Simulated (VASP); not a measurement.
# GdBi (CsCl type) (Pm-3m) in VASP: further runs

Runs on GdBi (CsCl type). Level: r2SCAN. Tasks: single point.

Program: VASP 6.6.1. These are calculated values, not measurements. Logs are shortened: lines on timing, memory, paths and dates and some standing lists are left out, and cuts for length are marked.

## 1. The cell of the first run

It takes space group Pm-3m (No. 221, cubic). The conventional cell has a = 3.286 Å, b = 3.286 Å, c = 3.286 Å, α = 90.00°, β = 90.00°, γ = 90.00°. Within 3.7 Å of Gd (site symmetry m-3m) lie 8 Bi at 2.85 Å and 6 Gd at 3.29 Å. Within 3.7 Å of Bi (site symmetry m-3m) lie 8 Gd at 2.85 Å and 6 Bi at 3.29 Å.

## 2. Single point, r2SCAN, collinear spin, ferromagnetic start (17.74 Å³/atom)

Input file POSCAR:

```
GdBi
1.0
    3.2858390497      0.0000000000      0.0000000000
    0.0000000000      3.2858390497      0.0000000000
    0.0000000000      0.0000000000      3.2858390497
Gd Bi
1 1
Direct
    0.0000000000      0.0000000000      0.0000000000
    0.5000000000      0.5000000000      0.5000000000
```

Input file INCAR.step1:

```
ALGO = Normal
EDIFF = 1E-4
ENCUT = 520
GGA = PE
ISMEAR = -1
ISPIN = 2
LASPH = T
LCHARG = F
LMAXMIX = 6
LREAL = F
LWAVE = T
MAGMOM = 7 0
NBANDS = 28
NELM = 150
PREC = Accurate
SIGMA = 0.08
```

Input file INCAR.step2:

```
ALGO = Normal
EDIFF = 1E-6
ENCUT = 520
ISIF = 2
ISMEAR = -1
ISPIN = 2
ISTART = 1
LASPH = T
LCHARG = F
LMAXMIX = 6
LMIXTAU = T
LORBIT = 11
LREAL = F
LWAVE = F
MAGMOM = 7 0
METAGGA = R2SCAN
NBANDS = 28
NELM = 150
PREC = Accurate
SIGMA = 0.08
```

Input file KPOINTS:

```
k-points
0
Gamma
  11 11 11
```

Potentials or basis: VASP PAW PBE potentials, release 64 (Gd, Bi_d).

Run with:

```
cat potpaw_PBE.64/Gd/POTCAR potpaw_PBE.64/Bi_d/POTCAR > POTCAR
cp INCAR.step1 INCAR
mpirun -np 1 vasp_std > vasp.out
cp INCAR.step2 INCAR
mpirun -np 1 vasp_std > vasp.out
```

OUTCAR:

```text
EDIFF = 1E-6
   ENCUT = 520
   ISIF = 2
   ISMEAR = -1
   ISPIN = 2
   ISTART = 1
   LASPH = T
   LORBIT = 11
   LREAL = F
   METAGGA = R2SCAN
   NELM = 150
   PREC = Accurate

 ion  position               nearest neighbor table
   1  0.000  0.000  0.000-   2 2.85   2 2.85   2 2.85   2 2.85   2 2.85   2 2.85   2 2.85   2 2.85

   2  0.500  0.500  0.500-   1 2.85   1 2.85   1 2.85   1 2.85   1 2.85   1 2.85   1 2.85   1 2.85

  LATTYP: Found a simple cubic cell.
 ALAT       =     3.2858390497

  Lattice vectors:

 A1 = (   3.2858390497,   0.0000000000,   0.0000000000)
 A2 = (   0.0000000000,   3.2858390497,   0.0000000000)
 A3 = (   0.0000000000,   0.0000000000,   3.2858390497)

Analysis of symmetry for initial positions (statically):
=====================================================================
 Subroutine PRICEL returns:
 Original cell was already a primitive cell.

 Routine SETGRP: Setting up the symmetry group for a
 simple cubic supercell.

 Subroutine GETGRP returns: Found 48 space group operations
 (whereof 48 operations were pure point group operations)
 out of a pool of 48 trial point group operations.

The static configuration has the point symmetry O_h .

Analysis of symmetry for dynamics (positions and initial velocities):
=====================================================================
 Subroutine PRICEL returns:
 Original cell was already a primitive cell.

 Routine SETGRP: Setting up the symmetry group for a
 simple cubic supercell.

 Subroutine GETGRP returns: Found 48 space group operations
 (whereof 48 operations were pure point group operations)
 out of a pool of 48 trial point group operations.

The dynamic configuration has the point symmetry O_h .

Analysis of structural, dynamic, and magnetic symmetry:
=====================================================================
 Subroutine PRICEL returns:
 Original cell was already a primitive cell.

 Routine SETGRP: Setting up the symmetry group for a
 simple cubic supercell.

 Subroutine GETGRP returns: Found 48 space group operations
 (whereof 48 operations were pure point group operations)
 out of a pool of 48 trial point group operations.

The overall configuration has the point symmetry O_h .

 Subroutine INISYM returns: Found 48 space group operations
 (whereof 48 operations are pure point group operations),
 and found     1 'primitive' translations

----------------------------------------------------------------------------------------

                                     Primitive cell

  volume of cell :      35.4763

  direct lattice vectors                    reciprocal lattice vectors
     3.285839050  0.000000000  0.000000000     0.304336270  0.000000000  0.000000000
     0.000000000  3.285839050  0.000000000     0.000000000  0.304336270  0.000000000
     0.000000000  0.000000000  3.285839050     0.000000000  0.000000000  0.304336270

  length of vectors
     3.285839050  3.285839050  3.285839050     0.304336270  0.304336270  0.304336270

  position of ions in fractional coordinates (direct lattice)
     0.000000000  0.000000000  0.000000000
     0.500000000  0.500000000  0.500000000

  ion indices of the primitive-cell ions
   primitive index   ion index
                 1           1
                 2           2

----------------------------------------------------------------------------------------

 KPOINTS: k-points

Automatic generation of k-mesh.
 Grid dimensions read from file:
 generate k-points for:   11   11   11

 Generating k-lattice:

  Cartesian coordinates                     Fractional coordinates (reciprocal lattice)
     0.027666934  0.000000000  0.000000000     0.090909091  0.000000000  0.000000000
     0.000000000  0.027666934  0.000000000     0.000000000  0.090909091  0.000000000
     0.000000000  0.000000000  0.027666934     0.000000000  0.000000000  0.090909091

  Length of vectors
     0.027666934  0.027666934  0.027666934

  Shift w.r.t. Gamma in fractional coordinates (k-lattice)
     0.000000000  0.000000000  0.000000000

 Subroutine IBZKPT returns following result:
 ===========================================

 Found     56 irreducible k-points:

 Following reciprocal coordinates:
            Coordinates               Weight
  0.000000  0.000000  0.000000      1.000000
  0.090909  0.000000  0.000000      6.000000
  0.181818  0.000000  0.000000      6.000000
  0.272727  0.000000  0.000000      6.000000
  0.363636  0.000000  0.000000      6.000000
  0.454545  0.000000  0.000000      6.000000
[... 16 lines left out ...]
  0.181818  0.090909  0.090909     24.000000
  0.272727  0.090909  0.090909     24.000000
 [... further k-points ...]
   k-points           NKPTS =     56   k-points in BZ     NKDIM =     56   number of bands    NBANDS=     28
   number of dos      NEDOS =    301   number of ions     NIONS =      2
   total plane-waves  NPLWV =  13824
   dimension x,y,z NGX =    24 NGY =   24 NGZ =   24
   dimension x,y,z NGXF=    48 NGYF=   48 NGZF=   48
   ions per type =               1   1
   NGX,Y,Z   is equivalent  to a cutoff of  12.14, 12.14, 12.14 a.u.
   NGXF,Y,Z  is equivalent  to a cutoff of  24.29, 24.29, 24.29 a.u.
 SYSTEM =  unknown system
   PREC   = accura    normal or accurate (medium, high low for compatibility)
   ISTART =      1    job   : 0-new  1-cont  2-samecut
   ICHARG =      0    charge: 1-file 2-atom 10-const
   ISPIN  =      2    spin polarized calculation?
   LNONCOLLINEAR =      F non collinear calculations
   LSORBIT =      F    spin-orbit coupling
   LASPH  =      T    aspherical Exc in radial PAW
   ENCUT  =  520.0 eV  38.22 Ry    6.18 a.u.   6.11  6.11  6.11*2*pi/ulx,y,z
   NELM   =    150;   NELMIN=  2; NELMDL=  0     # of ELM steps
   EDIFF  = 0.1E-05   stopping-criterion for ELM
   LREAL  =      F    real-space projection
   EDIFFG = 0.1E-04   stopping-criterion for IOM
   NSW    =      0    number of steps for IOM
   IBRION =     -1    ionic relax: 0-MD 1-quasi-New 2-CG
   NFREE  =      0    steps in history (QN), initial steepest desc. (CG)
   ISIF   =      2    stress and relaxation
   ISYM   =      2    0-nonsym 1-usesym 2-fastsym
   POTIM  = 0.5000    time-step for ionic-motion
   TEBEG  =    0.0;   TEEND  =   0.0 temperature during run
   PSTRESS=    0.0 pullay stress
   NELECT =      33.0000    total number of electrons
   NUPDOWN=      -1.0000    fix difference up-down
   EMIN   =  10.00;   EMAX   =-10.00  energy-range for DOS
   EFERMI =   0.00;   METHOD = LEGACY
   ISMEAR =    -1;   SIGMA  =   0.08  broadening in eV -4-tet -1-fermi 0-gaus
   EFERMI_NEDOS =   21; number of points for ismear=-14 and -15
   IALGO  =     38    algorithm
   IMIX   =      4    mixing-type and parameters
     AMIX     =   0.40;   BMIX     =  1.00
     AMIX_MAG =   1.60;   BMIX_MAG =  1.00
  volume/ion in A,a.u.               =      17.74       119.70
  Fermi-wavevector in a.u.,A,eV,Ry     =   1.598085  3.019943 34.747585  2.553875
  Thomas-Fermi vector in A             =   2.695590
   LORBIT       =     11    0 simple, 1 ext, 2 COOP (PROOUT), +10 PAW based schemes
   METAGGA = R2SCAN    functional components
   LHFCALC =     F    Hartree Fock is set to
   AEXX    =    0.0000 exact exchange contribution
   IVDW    =     0    specifies the selected vdW correction
   LEPSILON=     F    determine dielectric tensor
   LRPA    =     F    only Hartree local field effects (RPA)
 spin polarized calculation
  energy-cutoff  :      520.00
  volume of cell :       35.48
 maximum number of plane-waves:       971
   NGX = 13   NGY = 13   NGZ = 13

 number of electron      33.0000004 magnetization       7.6432233

 Free energy of the ion-electron system (eV)
  ---------------------------------------------------
  ext. energy  EPLUGINS =         0.00000000
  ---------------------------------------------------
  free energy    TOTEN  =       -96.98362215 eV

  energy without entropy =      -96.95526291  energy(sigma->0) =      -96.96944253

 E-fermi :  11.5532     XC(G=0): -14.2628

 val. band max:       11.5488243644   @ k =   0.3636   0.2727   0.0909
 cond. band min:      11.5611555090   @ k =   0.4545   0.0000   0.0000
 fundamental gap:      0.0123311446
 Fermi energy:        11.5531645700

 spin component 1

 k-point     1 :       0.0000    0.0000    0.0000
  band No.  band energies     occupation
      1     -34.8818      1.00000
      2     -12.3796      1.00000
      3     -12.3796      1.00000
      4     -12.1193      1.00000
      5     -12.1193      1.00000
      6     -12.1193      1.00000
[... 20 lines left out ...]
     27      24.1081      0.00000
     28      24.1081      0.00000
[... 683 lines left out ...]
 k-point    24 :       0.2727    0.0909    0.0909
  band No.  band energies     occupation
      1     -34.8152      1.00000
      2     -12.7562      1.00000
      3     -12.6337      1.00000
      4     -12.4806      1.00000
      5     -12.3172      1.00000
      6     -12.1422      1.00000
[... 20 lines left out ...]
     27      23.3479      0.00000
     28      25.5075      0.00000

 [... further k-points ...]

 spin component 2

 k-point     1 :       0.0000    0.0000    0.0000
  band No.  band energies     occupation
      1     -31.0503      1.00000
      2     -12.4064      1.00000
      3     -12.4064      1.00000
      4     -12.1059      1.00000
      5     -12.1059      1.00000
      6     -12.1059      1.00000
[... 20 lines left out ...]
     27      25.2742      0.00000
     28      25.2742      0.00000
[... 683 lines left out ...]
 k-point    24 :       0.2727    0.0909    0.0909
  band No.  band energies     occupation
      1     -30.9670      1.00000
      2     -12.3664      1.00000
      3     -12.2986      1.00000
      4     -12.2958      1.00000
      5     -12.2471      1.00000
      6     -12.1257      1.00000
[... 20 lines left out ...]
     27      24.3396      0.00000
     28      26.9423      0.00000

 [... further k-points ...]
[... 5 lines left out ...]
  --------------------------------------------------------------------------------------
  -------------------------------------------------------------------------------------
  Total       19.2214692     19.2214692     19.2214692     -0.0000000      0.0000000     -0.0000000
  in kB      868.0771069    868.0771069    868.0771069     -0.0000000      0.0000000     -0.0000000
  external PRESSURE =     868.0771069 kB  Pullay stress =       0.0000000 kB

 VOLUME and BASIS-vectors are now :
 -----------------------------------------------------------------------------
  energy-cutoff  :      520.00
  volume of cell :       35.48
      direct lattice vectors                 reciprocal lattice vectors
     3.285839050  0.000000000  0.000000000     0.304336270  0.000000000  0.000000000
     0.000000000  3.285839050  0.000000000     0.000000000  0.304336270  0.000000000
     0.000000000  0.000000000  3.285839050     0.000000000  0.000000000  0.304336270

 POSITION                                       TOTAL-FORCE (eV/Angst)
 -----------------------------------------------------------------------------------
      0.00000      0.00000      0.00000         0.000000      0.000000      0.000000
      1.64292      1.64292      1.64292         0.000000      0.000000      0.000000
 -----------------------------------------------------------------------------------
    total drift:                                0.000000      0.000000     -0.000000

  FREE ENERGIE OF THE ION-ELECTRON SYSTEM (eV)
  ---------------------------------------------------
  free  energy   TOTEN  =       -96.9836221494 eV

  energy  without entropy=      -96.9552629066  energy(sigma->0) =      -96.96944253

 total charge

# of ion       s       p       d       f       tot
--------------------------------------------------
    1        2.065   5.653   1.020   6.982  15.720
    2        1.447   2.042   9.974   0.000  13.464
--------------------------------------------------
tot          3.512   7.696  10.994   6.982  29.184

 magnetization (x)

# of ion       s       p       d       f       tot
--------------------------------------------------
    1        0.006  -0.111   0.365   6.779   7.040
    2       -0.010  -0.061   0.021   0.000  -0.051
--------------------------------------------------
tot         -0.005  -0.172   0.386   6.779   6.989
```

Wall time 3.3 min (1 thread of AMD EPYC 9R45 (Zen 5), shared host); peak memory 0.21 GiB.

What came out:

* Free energy: -96.9836 eV
* Pressure: 86.8 GPa
* Net moment: 7.64 μB per cell
* Site moments: Gd +7.04; Bi -0.05 μB
* Valence electrons inside the program's atomic spheres: Gd 15.72; Bi 13.46

Caveat: the cell stands under pressure; the PAW data sets were made with another functional, which shifts forces and pressure a little; spin-orbit coupling is left out, which moves the levels of the heavy elements; semilocal functionals describe open f shells poorly, which spoils levels, moments and volumes.

(Continued in part 2 of 3.)
